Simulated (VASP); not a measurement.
Calculation: r2SCAN meta-GGA, VASP's PBE PAW potentials (set 64) (plane waves; VASP). For the first row: Settings: 400 eV cut-off, 6×9×6 Γ-centred mesh, tetrahedra with Blöchl corrections, potentials Pt Ge_d.

```csv
system,energy (eV/atom)
"GePt (relaxed from the MnP structure, space group Pnma)",-33.1642
Pt (fcc),-51.4995
Ge (diamond),-13.8670
```

The references are the elements' solids at the same level; no temperature or zero-point terms are added.   Spin-orbit coupling is left out in all three rows; its effect on Pt cancels only in part between compound and element.

**Question.** What is the formation energy per atom of GePt?

**Answer.** The references average (4×(-51.4995) + 4×(-13.8670))/8 = -32.6833 eV, so the formation energy is -33.1642 − (-32.6833) = -0.481 eV/atom.
